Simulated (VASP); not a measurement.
The system is ScCuSe2.

```xyz
4
Lattice="1.9255 1.1117 6.0940 -1.9255 1.1117 6.0940 0.0000 -2.2233 6.0940" Properties=species:S:1:pos:R:3 pbc="T T T"
Cu    1.9255    1.1117    6.0940
Sc    0.0000    0.0000    9.1409
Se    0.0000    0.0000    4.6097
Se    0.0000    0.0000   13.6722
```

The cell was built by a generator and needn't be a form met in nature.

Base run:

| Quantity | Value |
| --- | --- |
| Program | VASP 6.6.1 |
| Functional | PBE |
| Potentials or basis | VASP PAW PBE potentials, release 64 (Cu, Sc_sv, Se) |
| Cutoff | 520 eV |
| k mesh | 6 × 6 × 6 |
| Occupations | gaussian, width 0.01 eV |
| Spin | no spin polarisation |

Its results: band gap on the k mesh 0.46 eV, indirect (least direct gap 1.03 eV); pressure 1.3 GPa; largest force 0.096 eV/Å.

The run is repeated on the same cell with these changes: functional from PBE to r2SCAN. What comes out?

Band gap on the k mesh 0.71 eV, indirect (least direct gap 1.30 eV); pressure 0.3 GPa; largest force 0.023 eV/Å.

r2SCAN gives the wider gap, since meta-GGAs in the generalised Kohn-Sham scheme recover part of the derivative discontinuity.

Caveats: the PAW data sets were made with another functional, which shifts forces and pressure a little (some runs).

A k mesh can miss the band edges.

Not every run made on this cell is shown here.

Wall time of the runs with 4 atoms in the input: PBE single point, 94 s; r2SCAN single point, 5.6 min. They ran on one MPI rank of Intel Xeon Platinum 8488C (Sapphire Rapids). Launch command: `mpirun -np 1 vasp_std > vasp.out`. This isn't a like-for-like benchmark. The hosts were shared with other jobs, which can slow a run.
